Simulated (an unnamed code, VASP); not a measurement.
# Pb8N (Pb(100)-c(2x2)-N, bridge site): VASP beside the unnamed code, part 3 of 3

Aim: how closely do two programs agree when they are given the same cell, functional and k mesh?  The structure shown is the end of the VASP relaxation below.

VASP 6.6.1 and the unnamed code.

So far: Starting point; VASP: relaxation, PBE; the unnamed code: single point, PBE; Side by side; VASP: band structure, PBE.

## 5. VASP: band structure, PBE (continued)

Level of this step: PBE, spin-polarised from a ferromagnetic start; plane waves and PAW (Pb, N) (VASP).

Numbers of over 12 decimals in the logs are rounded to 6 here.

Parts of OUTCAR (step 5):

```text
  Total       -1.2020503     -1.2020503     -0.4354356     -0.3143868     -0.0000000     -0.0000000
  in kB       -3.0489461     -3.0489461     -1.1044626     -0.7974278     -0.0000000     -0.0000000
  external PRESSURE =      -2.4007849 kB  Pullay stress =       0.0000000 kB

 POSITION                                       TOTAL-FORCE (eV/Angst)
 -----------------------------------------------------------------------------------
      0.03222      2.50722      8.34834        -0.009599     -0.009599      0.018220
      2.44278      4.91778      8.34834         0.009599      0.009599      0.018220
      0.00576      4.94424     10.83776         0.005047     -0.005047     -0.014901
      2.46924      2.48076     10.83776        -0.005047      0.005047     -0.014901
      0.03542      2.51042     13.40854        -0.010713     -0.010713     -0.017224
      2.43958      4.91458     13.40854         0.010713      0.010713     -0.017224
      4.94091      0.00909     16.18908         0.001682     -0.001682      0.002252
      2.48409      2.46591     16.18908        -0.001682      0.001682      0.002252
      1.23750      3.71250     17.41199        -0.000000     -0.000000      0.023306
 -----------------------------------------------------------------------------------
    total drift:                                0.000000      0.000000     -0.000290

  FREE ENERGIE OF THE ION-ELECTRON SYSTEM (eV)
  ---------------------------------------------------
  free  energy   TOTEN  =       -33.1828366183 eV

  energy  without entropy=      -33.0241584357  energy(sigma->0) =      -33.10349753

 magnetization (x)
# of ion       s       p       d       tot
------------------------------------------
    1        0.000   0.000   0.000   0.000
    2        0.000   0.000   0.000   0.000
    3        0.000  -0.000   0.000  -0.000
    4        0.000  -0.000   0.000  -0.000
    5        0.000   0.000  -0.000   0.000
    6        0.000   0.000  -0.000   0.000
    7        0.000  -0.000  -0.000  -0.000
    8        0.000  -0.000  -0.000  -0.000
    9       -0.000  -0.000   0.000  -0.000
--------------------------------------------------
tot          0.000  -0.000   0.000   0.000

[... 1 part as in an earlier step ...]

[... 2 further parts left out ...]
[key lines of the parts left out:]
E-fermi :  -0.9004
```

With spin, VASP writes an ELF for each channel.

## 6. The unnamed code: band structure, PBE

The same cell, functional, mesh and smearing now go to the unnamed code, which takes its cutoff from its data sets.

File input.yaml:

```yaml
crystal:
  lattice:
    - [4.95, 0.0, 0.0]
    - [0.0, 4.95, 0.0]
    - [0.0, 0.0, 25.7794162949]
  atoms:
    - { symbol: Pb, position: [0.0065081618, 0.5065081618, 0.323837353], spin: 0.6 }
    - { symbol: Pb, position: [0.4934918382, 0.9934918382, 0.323837353], spin: 0.6 }
    - { symbol: Pb, position: [0.0011645819, 0.9988354181, 0.4204034368], spin: 0.6 }
    - { symbol: Pb, position: [0.4988354181, 0.5011645819, 0.4204034368], spin: 0.6 }
    - { symbol: Pb, position: [0.0071565349, 0.5071565349, 0.5201258772], spin: 0.6 }
    - { symbol: Pb, position: [0.4928434651, 0.9928434651, 0.5201258772], spin: 0.6 }
    - { symbol: Pb, position: [0.9981642175, 0.0018357825, 0.6279846001], spin: 0.6 }
    - { symbol: Pb, position: [0.5018357825, 0.4981642175, 0.6279846001], spin: 0.6 }
    - { symbol: "N", position: [0.25, 0.75, 0.6754223568], spin: 0.6 }
hamiltonian:
  xc: pbe
  pseudopotentials: { kind: paw }
magnetization:
  spin_polarized: true
kpoints:
  mp_grid: { grid: [6, 6, 1] }
  band_path:
    path:
      - [0.5, 0.5, 0.0]
      - [0.46154, 0.46154, 0.0]
      - [0.42308, 0.42308, 0.0]
      - [0.34615, 0.34615, 0.0]
      - [0.30769, 0.30769, 0.0]
      - [0.23077, 0.23077, 0.0]
      - [0.19231, 0.19231, 0.0]
      - [0.15385, 0.15385, 0.0]
      - [0.07692, 0.07692, 0.0]
      - [0.03846, 0.03846, 0.0]
      - [0.0, 0.0, 0.0]
      - [0.0, 0.03846, 0.0]
      - [0.0, 0.07692, 0.0]
      - [0.0, 0.15385, 0.0]
      - [0.0, 0.19231, 0.0]
      - [0.0, 0.26923, 0.0]
      - [0.0, 0.30769, 0.0]
      - [0.0, 0.38462, 0.0]
      - [0.0, 0.42308, 0.0]
      - [0.0, 0.46154, 0.0]
      - [0.0, 0.5, 0.0]
      - [0.03846, 0.5, 0.0]
      - [0.11538, 0.5, 0.0]
      - [0.15385, 0.5, 0.0]
      - [0.19231, 0.5, 0.0]
      - [0.26923, 0.5, 0.0]
      - [0.30769, 0.5, 0.0]
      - [0.38462, 0.5, 0.0]
      - [0.42308, 0.5, 0.0]
      - [0.5, 0.5, 0.0]
    npoints: 1
scf:
  occupations: { method: fermi_dirac, width: 0.1 }
  n_extra_bands: 14
efield:
  axis: 3
  dipole_correction: true
  ramp_width: 0.04
output:
  forces: true
  eigenvalues: true
```

Run with:

```console
> dft run input.yaml --threads 4 --pin off --max-ram 9216MiB --backend cpu --events-out ev --progress --plain --runs-dir out
```

What it wrote:

```text
[...]
Crystal: 9 atoms, lattice volume = 631.660 Å³
Basis set: ecut = 420 eV, 12387 PW (Γ), exchange–correlation on 72×72×360 points (8 copies of the dense FFT grid, shifted against one another)
[...]
k-point 1 ↑: bands = [... 55 lower, 0.4688, 0.6221, 1.1358, 1.2437, 1.6955, 2.4910, 2.9480, 3.0784, ... 10 higher]
  k-point 2 ↑: bands = [... 55 lower, 0.5028, 0.9348, 1.0890, 1.4595, 1.8814, 2.0073, 2.1199, 2.5122, ... 10 higher]
  k-point 12 ↓: bands = [... 55 lower, -0.7701, -0.4570, 0.5919, 1.4862, 1.8068, 2.7356, 2.8691, 3.5168, ... 10 higher]
[key lines of the parts left out:]
SCF converged after 18 iterations
Magnetization: 0.0000 μB (58.5000 up, 58.5000 down)
Free energy (F): -95631.633803 eV
Fermi energy:    1.425598 eV
Dipole field:    D = -0.068737 V/Å  (p = -0.239947 e·Å, saw-weighted, corrected)
Work function:   Φ+ = 5.5942 eV   Φ− = 3.8221 eV
```

Run time: 1.7 min. Hardware: 4 threads of Arm Neoverse V1, shared host; peak memory 2.2 GiB.

## 7. Side by side

The two programs side by side:

| quantity | unnamed code | VASP | difference |
| --- | --- | --- | --- |
| work function, lower of the two faces (eV) | 3.82 | 3.82 | +0.01 |
| work function, higher of the two faces (eV) | 5.59 | 5.60 | -0.01 |

At this near-relaxed geometry the largest component of a force difference is 362 meV/Å.

## 8. What came out

```yaml
r_m_s_force_difference_single_point_pbe: 114 meV/Å
r_m_s_force_difference_band_structure_pbe: 115 meV/Å
```

**Reading.** The r.m.s. force difference is 115 meV/Å (band structure, PBE), beyond the 12 meV/Å picked in this series as the mark of a large difference. No further run finished for the single point, PBE pair; the unlike valence counts (117 against 37 electrons) are a candidate cause, untested here. No further run finished for the band structure, PBE pair; the unlike valence counts (117 against 37 electrons) are a candidate cause, untested here. 4 further runs on this material are not shown. How closely two codes agree says nothing of how well the functional describes the real material.

[Lines on the potential files, build, host, timing and source positions are cut from VASP's logs without a mark.]

[Logs are printed without paths, hosts, clocks, repeated set-up lines and the standing remarks that a program may print on its own settings, such as how far it seeks lower states.]

[Hosts, paths, dates, database ids (printed as entryN), source tags and the programs' standing remarks are cut or masked in the printed files.]
